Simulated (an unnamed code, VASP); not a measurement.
# Cross-check of SiTe2 between VASP and the unnamed code

One calculation is typed for both programs; each brings its own data sets. How far apart do they land? The cell is generated by rule, not measured, and may not be a known phase. The cell is taken from a series of runs on this material, whose earlier steps may have relaxed, scaled, displaced or heated it; both programs get it as it stands.

Main program and level: unnamed code; plane waves, with VASP 6.6.1 beside it; r2SCAN.

## 1. The structure

It takes space group P4_2/mnm (No. 136, tetragonal). The conventional cell has a = 6.081 Å, b = 6.081 Å, c = 3.922 Å, α = 90.00°, β = 90.00°, γ = 90.00°. Nearest to Si lie 6 Te at 2.58 to 2.62 Å. Te has 3 Si at 2.58 to 2.62 Å nearest. Farther neighbours and most contacts between anions are not listed.

## 2. VASP: single point, r2SCAN, pair 1

A single point takes one fixed geometry, so differences don't come from the geometry; what else differs is listed under the comparison.

Lines of VASP's logs that name or quote its potential files are left out.

Contents of INCAR:

```
SYSTEM = SiTe2
PREC = Accurate
ENCUT = 550
EDIFF = 1E-06
NELM = 120
ISMEAR = 0
SIGMA = 0.1
LREAL = .FALSE.
ALGO = Normal
METAGGA = R2SCAN
LASPH = .TRUE.
NBANDS = 22
LORBIT = 11
LWAVE = .FALSE.
LCHARG = .FALSE.
ISIF = 2
GGA_COMPAT = .FALSE.
LMIXTAU = .TRUE.
KPAR = 2
```

Contents of POSCAR:

```
SiTe2
1.0
    6.0813000000      0.0000000000      0.0000000000
    0.0000000000      6.0813000000      0.0000000000
    0.0000000000      0.0000000000      3.9224400000
Si Te
2 4
Direct
    0.0000000000      0.0000000000      0.0000000000
    0.5000000000      0.5000000000      0.5000000000
    0.3050000000      0.3050000000      0.0000000000
    0.6950000000      0.6950000000      0.0000000000
    0.8050000000      0.1950000000      0.5000000000
    0.1950000000      0.8050000000      0.5000000000
```

Contents of KPOINTS:

```
Automatic mesh
0
Gamma
4 4 6
0 0 0
```

The projector-augmented-wave data sets are Si and Te (PBE family, release 64).

Run with:

```sh
$ mpirun -np 2 vasp_std
```

Numbers of over 12 decimals in the logs are rounded to 6 here.

The log of the run:

```text
[banner, memory and clock lines left out]
running    2 mpi-ranks, on    1 nodes
 distrk:  each k-point on    1 cores,    2 groups
 distr:  one band on    1 cores,    1 groups

 POSCAR found type information on POSCAR SiTe
 POSCAR found :  2 types and       6 ions
|                                                                             |
|               ----> ADVICE to this user running VASP <----                  |
|                                                                             |
|     You enforced a specific xc type in the INCAR file but a different       |
|     [... a line on the potential file left out ...]
|     I HOPE YOU KNOW WHAT YOU ARE DOING!                                     |
|                                                                             |

 LDA part: xc-table for (None), standard interpolation
 POSCAR, INCAR and KPOINTS ok, starting setup
 FFT: planning ... GRIDC
 FFT: planning ... GRID_SOFT
 FFT: planning ... GRID
 WAVECAR not read
 entering main loop
       N       E                     dE             d eps       ncg     rms          rms(c)
DAV:   1     0.519592197000E+02    0.51959E+02   -0.13051E+04  1056   0.129E+03
DAV:   2    -0.110275664149E+03   -0.16223E+03   -0.15403E+03  1386   0.192E+02
DAV:   3    -0.121330059678E+03   -0.11054E+02   -0.10669E+02  1314   0.513E+01
DAV:   4    -0.121561880240E+03   -0.23182E+00   -0.23119E+00  1254   0.864E+00
DAV:   5    -0.121569053325E+03   -0.71731E-02   -0.71695E-02  1434   0.155E+00    0.146E+01
DAV:   6    -0.117591410566E+03    0.39776E+01   -0.37238E-01  1146   0.463E+00    0.104E+01
DAV:   7    -0.114997342064E+03    0.25941E+01   -0.16043E+00  1230   0.700E+00    0.498E+00
DAV:   8    -0.116528050003E+03   -0.15307E+01   -0.44706E-01  1158   0.454E+00    0.847E-01
DAV:   9    -0.116769142825E+03   -0.24109E+00   -0.90298E-02  1236   0.220E+00    0.772E-01
DAV:  10    -0.116785028135E+03   -0.15885E-01   -0.10238E-01  1152   0.255E+00    0.301E-01
DAV:  11    -0.116820876936E+03   -0.35849E-01   -0.27104E-02  1134   0.125E+00    0.274E-01
DAV:  12    -0.116813343501E+03    0.75334E-02   -0.10278E-02  1218   0.698E-01    0.231E-01
DAV:  13    -0.116821400486E+03   -0.80570E-02   -0.13713E-02  1134   0.835E-01    0.555E-02
DAV:  14    -0.116822626321E+03   -0.12258E-02   -0.68967E-04  1230   0.185E-01    0.938E-02
DAV:  15    -0.116822619380E+03    0.69411E-05   -0.21281E-04  1146   0.113E-01    0.609E-02
DAV:  16    -0.116822695211E+03   -0.75831E-04   -0.78832E-05  1206   0.702E-02    0.389E-02
DAV:  17    -0.116822692507E+03    0.27040E-05   -0.51788E-06  1254   0.151E-02    0.218E-02
DAV:  18    -0.116822696545E+03   -0.40374E-05   -0.14681E-06   696   0.101E-02    0.871E-03
DAV:  19    -0.116822698573E+03   -0.20281E-05   -0.90334E-07   636   0.842E-03    0.477E-03
DAV:  20    -0.116822700043E+03   -0.14701E-05   -0.16733E-06   780   0.114E-02    0.301E-03
DAV:  21    -0.116822699627E+03    0.41604E-06   -0.43511E-07   642   0.514E-03
   1 F= -.11682270E+03 E0= -.11681768E+03  d E =-.100341E-01
```

Hardware: 2 MPI ranks of Intel Xeon 6975P-C (Granite Rapids), shared host.

Parts of OUTCAR (step 2):

```text
ion  position               nearest neighbor table
   1  0.000  0.000  0.000-   5 2.58   6 2.58   5 2.58   6 2.58   3 2.62   4 2.62
   2  0.500  0.500  0.500-   3 2.58   4 2.58   3 2.58   4 2.58   5 2.62   6 2.62
   3  0.305  0.305  0.000-   2 2.58   2 2.58   1 2.62   4 3.35   6 3.68   5 3.68   5 3.68   6 3.68
                             6 3.68   6 3.68   5 3.68   5 3.68
   4  0.695  0.695  0.000-   2 2.58   2 2.58   1 2.62   3 3.35   6 3.68   5 3.68   5 3.68   6 3.68
                             5 3.68   5 3.68   6 3.68   6 3.68
   5  0.805  0.195  0.500-   1 2.58   1 2.58   2 2.62   6 3.35   3 3.68   4 3.68   3 3.68   4 3.68
                             4 3.68   4 3.68   3 3.68   3 3.68
   6  0.195  0.805  0.500-   1 2.58   1 2.58   2 2.62   5 3.35   3 3.68   4 3.68   3 3.68   4 3.68
                             3 3.68   3 3.68   4 3.68   4 3.68

  LATTYP: Found a simple tetragonal cell.
 ALAT       =     6.0813000000
 C/A-ratio  =     0.6450002467

 Subroutine GETGRP returns: Found 16 space group operations
 (whereof  8 operations were pure point group operations)

The static configuration has the point symmetry D_2h.
 The point group associated with its full space group is D_4h.

 Found     24 irreducible k-points:

   k-points           NKPTS =     24   k-points in BZ     NKDIM =     24   number of bands    NBANDS=     22

   dimension x,y,z NGX =    48 NGY =   48 NGZ =   30
   dimension x,y,z NGXF=    96 NGYF=   96 NGZF=   60

   ENCUT  =  550.0 eV  40.42 Ry    6.36 a.u.  11.63 11.63  7.50*2*pi/ulx,y,z

   NELECT =      32.0000    total number of electrons

 k-points in reciprocal lattice and weights: Automatic mesh
   0.00000000  0.00000000  0.00000000       0.010
   0.25000000  0.00000000  0.00000000       0.042
   0.50000000  0.00000000  0.00000000       0.021
   0.25000000  0.25000000  0.00000000       0.042
   0.50000000  0.25000000  0.00000000       0.042
   0.50000000  0.50000000  0.00000000       0.010
   0.00000000  0.00000000  0.16666667       0.021
   0.25000000  0.00000000  0.16666667       0.083
   0.50000000  0.00000000  0.16666667       0.042
[...]
0.50000000  0.25000000  0.50000000       0.042
   0.50000000  0.50000000  0.50000000       0.010

 average (electrostatic) potential at core
       1 -85.5045       2 -85.5045       3 -91.5340       4 -91.5340       5 -91.5340
       6 -91.5340

 E-fermi :   7.9463

 k-point     1 :       0.0000    0.0000    0.0000
  band No.  band energies     occupation
    ...
     11       5.2094      2.00000
     12       6.1568      2.00000
     13       6.5931      2.00000
     14       6.5931      2.00000
     15       7.8652      1.74884
     16       8.2105      0.00019
     17       8.2105      0.00019
     18       9.1612      0.00000
     19      10.3719      0.00000
     20      10.3719      0.00000
    ...

 k-point     2 :       0.2500    0.0000    0.0000
  band No.  band energies     occupation
    ...
     11       5.3204      2.00000
     12       5.6230      2.00000
     13       6.7284      2.00000
     14       6.9166      2.00000
     15       7.4482      2.00000
     16       8.1424      0.00556
     17       8.2205      0.00011
     18       8.6141      0.00000
     19      10.2181      0.00000
     20      10.7644      0.00000
    ...

 k-point     3 :       0.5000    0.0000    0.0000
  band No.  band energies     occupation
    ...
     12       5.0473      2.00000
     13       6.9849      2.00000
     14       6.9849      2.00000
     15       7.7557      1.99298
     16       7.7557      1.99298
     17       8.4418      0.00000
     18       8.4418      0.00000
     19      10.2153      0.00000
     20      10.2153      0.00000
     21      11.2202      0.00000
    ...

  Total       10.2820708     10.2820708     11.4563181      0.0000000      0.0000000      0.0000000
  in kB      113.5643462    113.5643462    126.5337797      0.0000000      0.0000000      0.0000000
  external PRESSURE =     117.8874907 kB  Pullay stress =       0.0000000 kB

  energy-cutoff  :      550.00
  volume of cell :      145.06
      direct lattice vectors                 reciprocal lattice vectors
     6.081300000  0.000000000  0.000000000     0.164438525  0.000000000  0.000000000
     0.000000000  6.081300000  0.000000000     0.000000000  0.164438525  0.000000000
     0.000000000  0.000000000  3.922440000     0.000000000  0.000000000  0.254943352

 POSITION                                       TOTAL-FORCE (eV/Angst)
 -----------------------------------------------------------------------------------
      0.00000      0.00000      0.00000         0.000000      0.000000      0.000000
      3.04065      3.04065      1.96122         0.000000      0.000000      0.000000
      1.85480      1.85480      0.00000        -0.442955     -0.442955     -0.000000
      4.22650      4.22650      0.00000         0.442955      0.442955      0.000000
      4.89545      1.18585      1.96122        -0.442955      0.442955      0.000000
      1.18585      4.89545      1.96122         0.442955     -0.442955     -0.000000
 -----------------------------------------------------------------------------------
    total drift:                                0.000000     -0.000000      0.000000

  FREE ENERGIE OF THE ION-ELECTRON SYSTEM (eV)
  ---------------------------------------------------
  free  energy   TOTEN  =      -116.8226996268 eV

  energy  without entropy=     -116.8126655009  energy(sigma->0) =     -116.81768256

 total charge
# of ion       s       p       d       tot
------------------------------------------
    1        0.780   0.780   0.000   1.560
    2        0.780   0.780   0.000   1.560
    3        1.396   2.041   0.063   3.500
    4        1.396   2.041   0.063   3.500
    5        1.396   2.041   0.063   3.500
    6        1.396   2.041   0.063   3.500
--------------------------------------------------
tot          7.143   9.725   0.253  17.121

[... 3 further parts left out ...]
```

The k-mesh is coarse for a metal.

The run ends at a pressure of 11.79 GPa, with forces up to 0.63 eV/Å.

## 3. The unnamed code: single point, r2SCAN, pair 1

The unnamed code runs on its default PAW (the set named soft_2) files.

The same cell, functional, mesh and smearing now go to the unnamed code, which takes its cutoff from its data sets.

Contents of input.yaml:

```yaml
crystal:
  lattice:
    - [6.0813, 0.0, 0.0]
    - [0.0, 6.0813, 0.0]
    - [0.0, 0.0, 3.92244]
  atoms:
    - { symbol: Si, position: [0.0, 0.0, 0.0] }
    - { symbol: Si, position: [0.5, 0.5, 0.5] }
    - { symbol: Te, position: [0.305, 0.305, 0.0] }
    - { symbol: Te, position: [0.695, 0.695, 0.0] }
    - { symbol: Te, position: [0.805, 0.195, 0.5] }
    - { symbol: Te, position: [0.195, 0.805, 0.5] }
kpoints:
  mp_grid: { grid: [4, 4, 6] }
hamiltonian:
  xc: r2scan
scf:
  occupations: { method: gaussian, width: 0.1 }
output:
  forces: true
  stress: true
  eigenvalues: true
```

Run with:

```sh
$ dft run input.yaml --threads 8 --pin off --max-ram 14336MiB --backend cpu --events-out ev --progress --plain --runs-dir out
```

The log of the run:

```text
Engine: dft, aarch64-unknown-linux-gnu
Pseudopotentials: kind: paw
Pseudopotential: Si, paw, valence charge 4, recommended cutoff 500 eV (meta_gga), Si.paw
Pseudopotential: Te, paw, valence charge 16, recommended cutoff 500 eV (meta_gga), Te.paw
Functional definition: r2SCAN
  parameter k0 = 0.174
  parameter k1 = 0.065
  parameter a1 = 4.9479
  exchange = r2scan_x(k0 = k0, k1 = k1, a1 = a1)
  correlation = r2scan_c
Crystal: 6 atoms, lattice volume = 145.060 Å³
Basis set: ecut = 500 eV, 3671 PW (Γ), exchange–correlation on 180×180×120 points (64 copies of the dense FFT grid, shifted against one another)
Bands: 44, of which v1, the nominal top of the filled ones, is band 36 counted from 1 (35 counted from 0)
Symmetry: 16 space group operations
Space group: P42/mnm (ITA 136), of the structure as read, at distance tolerance 5.3e-5 Å
k-points: 24 of 96
Non-local potential: Si, projectors of the file, l = 0: 2, l = 1: 2, l = 2: 2
Non-local potential: Te, projectors of the file, l = 0: 2, l = 1: 2, l = 2: 2, l = 3: 2
PAW form: soft (Blöchl's): semilocal exchange-correlation on the pseudo side does not see the compensation charge
PAW frozen core: Si, regenerated for the run's functional (the file was generated under x = pbe(κ = 0.804, μ = 0.219515), c = pbe(β = 0.066725))
PAW frozen core: Te, regenerated for the run's functional (the file was generated under x = pbe(κ = 0.804, μ = 0.219515), c = pbe(β = 0.066725))
PAW one-centre angular grid: Si, 302 points (default); XC on 160 Gauss nodes
PAW one-centre angular grid: Te, 590 points (default); XC on 160 Gauss nodes
Initial density: superposition of atomic densities (neutral atoms: chi_scale 0, normalization atom), corrected by the library's trained network
Initial wavefunctions: pseudopotential atomic-orbital guess
Functional: x = r2scan, c = r2scan; τ floored in thin density (d = 2e-4 eV/Å³)
SCF iter   1: F=—  HF=-29254.979032 eV  |F-HF|=—  |Δ(HF+E_count)|=         —  Δρ=4.10e-3  dr2=2.77e-2  dr2_τ=1.89e-2  ethr=1.77e-3  ⟨swp⟩=8.0  Hψ=4647  notcnv=0  defer=1
preconditioner: auto → Kerker (q_TF=auto, 2.428 Å⁻¹)  [metal: Δε(μ)=0.060 eV  Ē_g=9.532 eV  σ=0.100 eV  W_gap=0.30  n_scr=38 (ndim 8)  ℏωp=17.4 eV  f_vac=0.000  D(μ)=2.03/eV (n_scr^D=8)]
SCF iter   2: F=—  HF=-29255.062335 eV  |F-HF|=—  |Δ(HF+E_count)|=   8.33e-2  Δρ=2.85e-3  dr2=1.26e-2  dr2_τ=6.20e-5  ethr=3.85e-5  ⟨swp⟩=2.0  Hψ=1763  notcnv=0  defer=61
SCF iter   3: F=—  HF=-29255.062251 eV  |F-HF|=—  |Δ(HF+E_count)|=   8.36e-5  Δρ=7.48e-4  dr2=5.73e-4  dr2_τ=5.89e-5  ethr=1.75e-5  ⟨swp⟩=2.5  Hψ=1877  notcnv=0  defer=61
SCF iter   4: F=—  HF=-29255.061993 eV  |F-HF|=—  |Δ(HF+E_count)|=   2.59e-4  Δρ=3.42e-4  dr2=1.29e-4  dr2_τ=2.75e-6  ethr=7.95e-7  ⟨swp⟩=2.0  Hψ=1862  notcnv=0  defer=61
SCF iter   5: F=—  HF=-29255.062024 eV  |F-HF|=—  |Δ(HF+E_count)|=   3.10e-5  Δρ=9.22e-5  dr2=1.69e-5  dr2_τ=2.25e-7  ethr=1.79e-7  ⟨swp⟩=2.0  Hψ=1862  notcnv=0  defer=61
SCF iter   6: F=—  HF=-29255.062026 eV  |F-HF|=—  |Δ(HF+E_count)|=   2.04e-6  Δρ=2.97e-5  dr2=1.45e-6  dr2_τ=2.11e-8  ethr=2.35e-8  ⟨swp⟩=2.0  Hψ=1357  notcnv=0  defer=61
SCF iter   7: F=—  HF=-29255.062026 eV  |F-HF|=—  |Δ(HF+E_count)|=   2.25e-7  Δρ=7.43e-6  dr2=1.04e-7  dr2_τ=1.08e-9  ethr=2.01e-9  ⟨swp⟩=2.9  Hψ=1784  notcnv=0  defer=61
SCF iter   8: F=-29255.062026 eV  HF=-29255.062026 eV  |F-HF|=3.51e-9  |Δ(HF+E_count)|=   2.32e-8  Δρ=1.88e-6  dr2=6.72e-9  dr2_τ=7.04e-11  ethr=1.39e-10  ⟨swp⟩=10.0  Hψ=4295  notcnv=0
SCF 1 converged in 8 iterations: F = -29255.062026 eV  dr2 = 6.72e-9
  greatest PAW one-centre occupation: 0.997 electrons in one spin orbital (limit 2), on the Te atom at site 5 (counted from 0), in its partial waves of l = 2
SCF converged after 8 iterations
Free energy (F): -29255.062026 eV
Harris-Foulkes:  -29255.062026 eV  (|F-HF|=3.51e-9)
Internal energy: -29255.051854 eV  (E = F + TS)
E sigma→0 (E₀):  -29255.056940 eV
Entropy (-TS):   -0.010172 eV (-1.695 meV/atom)
Fermi energy:    10.677549 eV
--- Per-component energies (eV) ---
  E_band       = -940.808834
  E_kinetic    = 817.078677
  E_local      = -4727.412874  (includes V_loc(G=0)·N_el)
  E_nonlocal   = -1191.693800
  E_hartree    = 3128.239370
  E_xc         = -569.679688
  E_vxc        = -555.002211  (∫ρ·V_xc dr)
  E_paw        = -19785.269945  (= ΣΔE_a)
  E_vpaw       = -1571.814129  (= ΣTr[D̂ρ^β])
  E_aug_tail   = -0.000123  (compensation charges beyond the density's cutoff)
  E_vtau       = 31.555915  (kinetic-family band-sum trace: ∫τ·v_τ [+ j·A + Jᵃ·Aᵃ] dr)
  E_ewald      = -6927.300028
  E_core_change = 0.986556  (= ΣΔE_core)
  E_smearing   = -0.010172  (= −TS)
  E_closure    = 0.000000  (closes the sum)
  Σ components = -29255.062026   (vs F -29255.062026, Δ=0.00e0)
--- Forces (eV/Å), atoms counted from 1 ---
  atom   1  Si     0.00000000     0.00000000     0.00000000
  atom   2  Si    -0.00000000     0.00000000     0.00000000
  atom   3  Te    -0.43797196    -0.43797196     0.00000000
  atom   4  Te     0.43797196     0.43797196    -0.00000000
  atom   5  Te    -0.43797196     0.43797196     0.00000000
  atom   6  Te     0.43797196    -0.43797196     0.00000000
  max |Σ_I F_I| component: 5.55e-17 eV/Å
--- Stress (GPa, compression-positive) ---
       11.303529       0.000000       0.000000
        0.000000      11.303529      -0.000000
        0.000000      -0.000000      12.545085
  P = ⅓ Tr σ = 11.7174 GPa (117.174 kbar)
--- Band table (eV; the first three rows and the last of 24) ---
  k-point 0: bands = [... 32 lower, 9.3251, 9.3251, 10.6010, 10.9397, 10.9397, 11.8864, 13.1048, 13.1048, ... 4 higher]
  k-point 1: bands = [... 32 lower, 7.7663, 10.7289, 10.7289, 10.8116, 11.2314, 12.1959, 13.5525, 14.1965, ... 4 higher]
  k-point 2: bands = [... 32 lower, 6.9344, 9.4098, 9.4098, 9.6978, 10.5882, 12.4074, 15.4226, 15.4226, ... 4 higher]
  k-point 23: bands = [... 32 lower, 9.2396, 9.2396, 9.8571, 9.8571, 10.9868, 10.9868, 14.3922, 14.3922, ... 4 higher]
```

It took 6.2 s on 8 threads of Arm Neoverse N1, shared host; peak memory 0.96 GiB.

In the SCF lines HF is the Harris–Foulkes energy and dr2 the Hartree energy of the density residual, in eV; the loop may stop once dr2 is under the threshold and the program's other checks hold. Hψ counts applications of the Hamiltonian.

The run ends at a pressure of 11.72 GPa, with forces up to 0.62 eV/Å.

## 4. Differences

Known differences besides the potentials themselves: VASP keeps PBE cores, the unnamed code makes them for the functional; the data sets hold 72 valence electrons in the unnamed code (on its default PAW (the set named soft_2) files) and 32 in VASP; the cutoff is 500 eV in the unnamed code and 550 eV in VASP. Total energies have different zeros and are not compared.

Compared:

```tsv
quantity	unnamed code	VASP	difference
pressure (GPa)	11.72	11.79	-0.07
```

Forces (eV/Å; atoms numbered as in POSCAR):

```tsv
atom	unnamed code x, y, z	VASP x, y, z
Si1	0.000, 0.000, 0.000	0.000, 0.000, 0.000
Si2	0.000, 0.000, 0.000	0.000, 0.000, 0.000
Te3	-0.438, -0.438, 0.000	-0.443, -0.443, 0.000
Te4	0.438, 0.438, 0.000	0.443, 0.443, 0.000
Te5	-0.438, 0.438, 0.000	-0.443, 0.443, 0.000
Te6	0.438, -0.438, 0.000	0.443, -0.443, 0.000
```

The forces differ by 3.3 meV/Å r.m.s., which is 1.1 % of the r.m.s. force of 0.295 eV/Å (both taken over all components).

## 5. The unnamed code: single point, r2SCAN, pair 2

A single point takes one fixed geometry, so differences don't come from the geometry; what else differs is listed under the comparison. The cell compared in this pair holds 169.07 Å³, against 145.06 Å³ for the pair before.

The cell is taken from a series of runs on this material, whose earlier steps may have relaxed, scaled, displaced or heated it; both programs get it as it stands.

Contents of input.yaml:

```yaml
crystal:
  lattice:
    - [6.4836180842, 0.0, 0.0]
    - [0.0, 6.4836180842, 0.0]
    - [0.0, 0.0, 4.0218749053]
  atoms:
    - { symbol: Si, position: [0.0, 0.0, 0.0] }
    - { symbol: Si, position: [0.5, 0.5, 0.5] }
    - { symbol: Te, position: [0.30200707, 0.30200707, 0.0] }
    - { symbol: Te, position: [0.69799293, 0.69799293, 0.0] }
    - { symbol: Te, position: [0.80200707, 0.19799293, 0.5] }
    - { symbol: Te, position: [0.19799293, 0.80200707, 0.5] }
kpoints:
  mp_grid: { grid: [6, 6, 12] }
hamiltonian:
  xc: r2scan
scf:
  occupations: { method: methfessel_paxton, width: 0.2 }
output:
  forces: true
  stress: true
  eigenvalues: true
```

The log of the run:

```text
[...]
Crystal: 6 atoms, lattice volume = 169.069 Å³
Basis set: ecut = 500 eV, 4307 PW (Γ), exchange–correlation on 192×192×120 points (64 copies of the dense FFT grid, shifted against one another)
Bands: 44, of which v1, the nominal top of the filled ones, is band 36 counted from 1 (35 counted from 0)
Symmetry: 16 space group operations
[...]
k-points: 70 of 432
[...]
k-point 0: bands = [... 32 lower, 7.3473, 7.3473, 8.4306, 8.4306, 8.8177, 9.2756, 10.4549, 10.4549, ... 4 higher]
  k-point 1: bands = [... 32 lower, 6.8280, 7.7168, 8.4916, 8.4916, 9.1715, 9.2350, 10.7743, 10.7743, ... 4 higher]
  k-point 2: bands = [... 32 lower, 5.9169, 8.3202, 8.3202, 8.4108, 8.8579, 10.1906, 11.1121, 11.3737, ... 4 higher]
  k-point 69: bands = [... 32 lower, 7.1871, 7.1871, 7.6281, 7.6281, 8.2149, 8.2149, 11.8597, 11.8597, ... 4 higher]
[key lines of the parts left out:]
SCF converged after 8 iterations
Free energy (F): -29255.803156 eV
Fermi energy:    8.344228 eV
P = ⅓ Tr σ = -0.0007 GPa (-0.007 kbar)
```

Run time: 13 s. Hardware: 8 threads of Arm Neoverse N1, shared host; peak memory 1.3 GiB.

The run ends at a pressure of 0.00 GPa, with forces up to 2.1e-4 eV/Å.

(Continued in part 2 of 2.)

[Lines on the potential files, build, host, timing and source positions are cut from VASP's logs without a mark.]

[Logs are printed without paths, hosts, clocks, repeated set-up lines and the standing remarks that a program may print on its own settings, such as how far it seeks lower states.]

[Hosts, paths, dates, database ids (printed as entryN), source tags and the programs' standing remarks are cut or masked in the printed files.]

[VASP runs that did not converge can be left out without a line of their own.]
